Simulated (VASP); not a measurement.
All values below come from PBEsol GGA with spin-orbit coupling, VASP's PBE PAW potentials (set 64) (plane waves; VASP).

VASP input:

INCAR:
```
SYSTEM = BaIn4
PREC = Accurate
ENCUT = 300
EDIFF = 1E-6
NELM = 100
ALGO = Normal
LREAL = .FALSE.
LASPH = .TRUE.
ISMEAR = 0
SIGMA = 0.272
GGA = PS
LMAXMIX = 4
LWAVE = .FALSE.
LCHARG = .FALSE.
ISIF = 2
LSORBIT = .TRUE.
LNONCOLLINEAR = .TRUE.
MAGMOM = 0.0 0.0 0.0 0.0 0.0 0.0 0.0 0.0 0.0 0.0 0.0 0.0 0.0 0.0 0.0
GGA_COMPAT = .FALSE.
LORBIT = 11
```

**KPOINTS**
```
Automatic mesh
0
Gamma
5 5 5
0 0 0
```

**POSCAR**
```
BaIn4
12.347650
 -0.2083946338   0.2083946338   0.5000000000
  0.2083946338  -0.2083946338   0.5000000000
  0.2083946338   0.2083946338  -0.5000000000
Ba In
1 4
Cartesian
  0.0000000000   0.0000000000   0.0000000000
 -0.0000000000   0.2083946338   0.2500000000
  0.2083946338   0.0000000000   0.2500000000
 -0.0000000000   0.0000000000   0.6177900000
 -0.0000000000   0.0000000000   0.3822100000
```

POTCAR, in this order: Ba_sv In_d (PBE.64 set). Program: vasp_ncl.

The run wrote:

**OSZICAR**
```
       N       E                     dE             d eps       ncg     rms          rms(c)
DAV:   1     0.591973789765E+03    0.59197E+03   -0.20835E+04  2664   0.142E+03
DAV:   2     0.636276949966E+02   -0.52835E+03   -0.51522E+03  2704   0.431E+02
DAV:   3    -0.121749002324E+02   -0.75803E+02   -0.74078E+02  3104   0.194E+02
DAV:   4    -0.162978953623E+02   -0.41230E+01   -0.40812E+01  3440   0.474E+01
DAV:   5    -0.164911068727E+02   -0.19321E+00   -0.19297E+00  4240   0.709E+00    0.609E+00
DAV:   6    -0.163239483652E+02    0.16716E+00   -0.39260E-01  3416   0.805E+00    0.283E+00
DAV:   7    -0.162907071081E+02    0.33241E-01   -0.12796E-01  3432   0.383E+00    0.111E+00
DAV:   8    -0.162883204476E+02    0.23867E-02   -0.80922E-03  4400   0.931E-01    0.523E-01
DAV:   9    -0.162876601275E+02    0.66032E-03   -0.32596E-03  3656   0.596E-01    0.791E-02
DAV:  10    -0.162877251870E+02   -0.65060E-04   -0.58067E-04  3312   0.450E-01    0.459E-02
DAV:  11    -0.162877374420E+02   -0.12255E-04   -0.68535E-05  3880   0.109E-01    0.243E-02
DAV:  12    -0.162877417745E+02   -0.43325E-05   -0.86950E-06  3232   0.484E-02    0.113E-02
DAV:  13    -0.162877424336E+02   -0.65913E-06   -0.33439E-06  3040   0.158E-02
   1 F= -.16287742E+02 E0= -.16259489E+02  d E =-.565073E-01  mag=     0.0000    -0.0000     0.0000
```

File OUTCAR:
```
------------------------ aborting loop because EDIFF is reached ----------------------------------------
  FORCE on cell =-STRESS in cart. coord.  units (eV):
  Direction    XX          YY          ZZ          XY          YZ          ZX
  --------------------------------------------------------------------------------------
  Total       -3.8993173     -3.8993173     -3.4824834      0.0000000      0.0000000      0.0000000
  in kB      -38.2070207    -38.2070207    -34.1227208      0.0000000      0.0000000      0.0000000
  external PRESSURE =     -36.8455874 kB  Pullay stress =       0.0000000 kB
  volume of cell :      163.51
      direct lattice vectors                 reciprocal lattice vectors
    -2.573184000  2.573184000  6.173825000     0.000000000  0.194311794  0.080987070
     2.573184000 -2.573184000  6.173825000     0.194311794  0.000000000  0.080987070
     2.573184000  2.573184000 -6.173825000     0.194311794  0.194311794  0.000000000
 POSITION                                       TOTAL-FORCE (eV/Angst)
 -----------------------------------------------------------------------------------
      0.00000      0.00000      0.00000         0.000000      0.000000     -0.000000
     -0.00000      2.57318      3.08691         0.000000      0.000000     -0.000000
      2.57318     -0.00000      3.08691         0.000000      0.000000     -0.000000
      0.00000      0.00000      7.62825         0.000000      0.000000      0.067569
      0.00000      0.00000      4.71940        -0.000000     -0.000000     -0.067569
 -----------------------------------------------------------------------------------
    total drift:                                0.000000     -0.000000     -0.000000
  FREE ENERGIE OF THE ION-ELECTRON SYSTEM (eV)
  ---------------------------------------------------
  free  energy   TOTEN  =       -16.2877424336 eV

  energy  without entropy=      -16.2312351103  energy(sigma->0) =      -16.25948877

 total charge

# of ion       s       p       d       tot
------------------------------------------
    1        2.001   5.571   0.266   7.838
    2        0.944   0.582   9.829  11.355
    3        0.944   0.582   9.829  11.355
    4        0.913   0.667   9.825  11.404
    5        0.913   0.667   9.825  11.404
--------------------------------------------------
tot          5.714   8.069  39.575  53.357

 magnetization (x)

# of ion       s       p       d       tot
------------------------------------------
    1        0.000   0.000   0.000   0.000
    2        0.000   0.000  -0.000  -0.000
    3        0.000   0.000  -0.000  -0.000
    4       -0.000   0.000   0.000   0.000
    5       -0.000   0.000   0.000   0.000
--------------------------------------------------
tot         -0.000   0.000   0.000   0.000

 magnetization (y)

# of ion       s       p       d       tot
------------------------------------------
    1        0.000  -0.000   0.000   0.000
    2        0.000   0.000   0.000   0.000
    3        0.000   0.000   0.000   0.000
    4        0.000  -0.000  -0.000  -0.000
    5        0.000  -0.000  -0.000  -0.000
--------------------------------------------------
tot          0.000  -0.000  -0.000  -0.000

 magnetization (z)

# of ion       s       p       d       tot
------------------------------------------
    1       -0.000   0.000   0.000  -0.000
    2        0.000   0.000   0.000   0.000
    3        0.000   0.000   0.000   0.000
    4        0.000   0.000   0.000   0.000
    5        0.000   0.000   0.000   0.000
--------------------------------------------------
tot         -0.000   0.000   0.000  -0.000

 Ion:    1  E_soc:     -0.3947274

 Ion:    2  E_soc:     -0.0742823

 Ion:    3  E_soc:     -0.0742823

 Ion:    4  E_soc:     -0.0771912

 Ion:    5  E_soc:     -0.0771912
```
(Selected blocks of OUTCAR.)

At this cut-off the stress carries a Pulay error, which pulls relaxed volumes low.

The structure comes from a computed database's BaIn4 entry (I4/mmm); how it stands against other phases isn't given here. The cell was not relaxed at this level. The k-mesh is coarse (spacing up to 0.35 per Å, 2π included), so the numbers may not be converged in it. The run is one of a series of settings (GGA_COMPAT = .FALSE., LNONCOLLINEAR = .TRUE., LSORBIT = .TRUE., MAGMOM = 0.0 0.0 0.0 0.0 0.0 0.0 0.0 0.0 0.0 0.0 0.0 0.0 0.0 0.0 0.0, program vasp_ncl against the base run), some of them coarse on purpose.
